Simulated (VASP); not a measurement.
OSZICAR of a VASP run on Na$_{2}$S (antifluorite):

**OSZICAR**
```
       N       E                     dE             d eps       ncg     rms          rms(c)
DAV:   1     0.132461429271E+03    0.13246E+03   -0.90290E+03   448   0.117E+03
DAV:   2    -0.802820672946E+00   -0.13326E+03   -0.13090E+03   484   0.334E+02
DAV:   3    -0.106398254747E+02   -0.98370E+01   -0.97985E+01   550   0.945E+01
DAV:   4    -0.107940473643E+02   -0.15422E+00   -0.15407E+00   538   0.129E+01
DAV:   5    -0.107977507036E+02   -0.37033E-02   -0.37030E-02   572   0.190E+00    0.364E+00
DAV:   6    -0.100204913545E+02    0.77726E+00   -0.17123E+00   512   0.655E+00    0.295E+00
DAV:   7    -0.996796255215E+01    0.52529E-01   -0.23833E-01   492   0.244E+00    0.191E+00
DAV:   8    -0.997712989006E+01   -0.91673E-02   -0.17071E-02   454   0.125E+00    0.547E-01
DAV:   9    -0.997714614255E+01   -0.16252E-04   -0.56189E-04   592   0.207E-01    0.400E-01
DAV:  10    -0.997890053196E+01   -0.17544E-02   -0.34717E-03   448   0.368E-01    0.117E-01
DAV:  11    -0.997894841899E+01   -0.47887E-04   -0.13520E-04   502   0.107E-01    0.129E-02
DAV:  12    -0.997896907218E+01   -0.20653E-04   -0.40071E-05   448   0.369E-02    0.464E-03
DAV:  13    -0.997896936875E+01   -0.29656E-06   -0.56382E-06   550   0.124E-02
   1 F= -.99789694E+01 E0= -.99783467E+01  d E =-.124541E-02
```

### Question
Which electronic solver shows in the log?

### Answer
It is blocked Davidson (ALGO = Normal, or the opening steps of other solvers). The INCAR had ALGO = Normal.

### Question
Can the final energy be trusted as converged?

### Answer
The calculation finished and met its thresholds. It stopped with EDIFF = 1E-6, NELM = 100 (PBE GGA, plane waves, VASP's PBE PAW potentials (set 64)). The cell is charged, with a uniform compensating background.

The compound is Na2S in the antifluorite structure. The cell was not relaxed at this level. The run is one of a series of settings (NELECT = 19.98 against the base run), some of them coarse on purpose.
